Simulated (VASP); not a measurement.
VASP input:

### INCAR
```
SYSTEM = CsI
PREC = Accurate
ENCUT = 400
EDIFF = 1E-6
NELM = 100
ALGO = Normal
LREAL = .FALSE.
LASPH = .TRUE.
ISMEAR = 0
SIGMA = 0.05
GGA = PE
LMAXMIX = 4
LWAVE = .FALSE.
LCHARG = .FALSE.
ISIF = 2
IBRION = 2
NSW = 40
EDIFFG = 0.01
```

**KPOINTS**
```
Automatic mesh
0
Gamma
5 5 5
0 0 0
```

### POSCAR
```
CsI
1
    4.6614000000     0.0000000000     0.0000000000
    0.0000000000     4.6614000000     0.0000000000
    0.0000000000     0.0000000000     4.6614000000
Cs I
1 1
Direct
  0.0257433389   0.0107263912   0.0000000000
  0.5000000000   0.5000000000   0.5000000000
```

POTCAR, in this order: Cs_sv I (PBE.64 set). Program: vasp_std.

Does this input run properly? What does VASP do?

There is a fault: EDIFFG is positive, so the stop tests the energy change and not the forces. The run ends without an error. Against the sound run, the energy per atom (σ→0) rises by 0.002 eV/atom; the pressure rises by 0.05 GPa; the largest force rises by 0.071 eV/Å; the band gap is nearly the same.

File standard output:
```
 POSCAR found type information on POSCAR CsI
 POSCAR found :  2 types and       2 ions
 Reading from existing POTCAR
 Reading from existing POTCAR
 LDA part: xc-table for (Slater+PW92), standard interpolation
 POSCAR, INCAR and KPOINTS ok, starting setup
 WAVECAR not read
 entering main loop
       N       E                     dE             d eps       ncg     rms          rms(c)
DAV:   1     0.831567979529E+02    0.83157E+02   -0.52686E+03   936   0.886E+02
DAV:   2     0.842136081844E+00   -0.82315E+02   -0.78452E+02  1432   0.153E+02
DAV:   3    -0.550704272465E+01   -0.63492E+01   -0.63345E+01  1188   0.494E+01
DAV:   4    -0.559022593009E+01   -0.83183E-01   -0.83170E-01  1144   0.718E+00
DAV:   5    -0.559126984304E+01   -0.10439E-02   -0.10439E-02  1212   0.812E-01    0.157E+00
DAV:   6    -0.546109380045E+01    0.13018E+00   -0.17508E-01  1052   0.193E+00    0.119E+00
DAV:   7    -0.543348223996E+01    0.27612E-01   -0.14821E-01  1100   0.183E+00    0.611E-01
DAV:   8    -0.543726972769E+01   -0.37875E-02   -0.10690E-02  1056   0.664E-01    0.751E-02
DAV:   9    -0.543769425398E+01   -0.42453E-03   -0.11855E-03  1144   0.216E-01    0.785E-02
DAV:  10    -0.543778144908E+01   -0.87195E-04   -0.11758E-04  1120   0.799E-02    0.134E-02
DAV:  11    -0.543778027667E+01    0.11724E-05   -0.28856E-05  1168   0.279E-02    0.497E-03
DAV:  12    -0.543778111053E+01   -0.83386E-06   -0.31998E-06  1096   0.129E-02
   1 F= -.54377811E+01 E0= -.54377811E+01  d E =-.543778E+01
 curvature:   0.00 expect dE= 0.000E+00 dE for cont linesearch  0.000E+00
 trial: gam= 0.00000 g(F)=  0.490E-03 g(S)=  0.000E+00 ort = 0.000E+00 (trialstep = 0.100E+01)
 search vector abs. value=  0.490E-03
 reached required accuracy - stopping structural energy minimisation
```

File OUTCAR:
```
------------------------ aborting loop because EDIFF is reached ----------------------------------------
  FORCE on cell =-STRESS in cart. coord.  units (eV):
  Direction    XX          YY          ZZ          XY          YZ          ZX
  --------------------------------------------------------------------------------------
  Total        0.0576627      0.0643753      0.0653887      0.0203212      0.0000000      0.0000000
  in kB        0.9121294      1.0183111      1.0343422      0.3214481      0.0000000      0.0000000
  external PRESSURE =       0.9882609 kB  Pullay stress =       0.0000000 kB
  volume of cell :      101.29
      direct lattice vectors                 reciprocal lattice vectors
     4.661400000  0.000000000  0.000000000     0.214527824  0.000000000  0.000000000
     0.000000000  4.661400000  0.000000000     0.000000000  0.214527824  0.000000000
     0.000000000  0.000000000  4.661400000     0.000000000  0.000000000  0.214527824
 POSITION                                       TOTAL-FORCE (eV/Angst)
 -----------------------------------------------------------------------------------
      0.12000      0.05000      0.00000        -0.065472     -0.028085      0.000000
      2.33070      2.33070      2.33070         0.065472      0.028085      0.000000
 -----------------------------------------------------------------------------------
    total drift:                                0.000141      0.000267     -0.000000
  FREE ENERGIE OF THE ION-ELECTRON SYSTEM (eV)
  ---------------------------------------------------
  free  energy   TOTEN  =        -5.4377811105 eV

  energy  without entropy=       -5.4377811105  energy(sigma->0) =       -5.43778111

 reached required accuracy - stopping structural energy minimisation
```
(Selected blocks of OUTCAR.)

To mend it, set EDIFFG = -0.01.

The mended run (PBE GGA, plane waves, VASP's PBE PAW potentials (set 64)) converges, and its OSZICAR ends with
```
   6 F= -.54423848E+01 E0= -.54423848E+01  d E =-.460373E-02
```

The compound is CsI in the CsCl type structure. The cell was not relaxed at this level, atoms are displaced from their ideal sites.
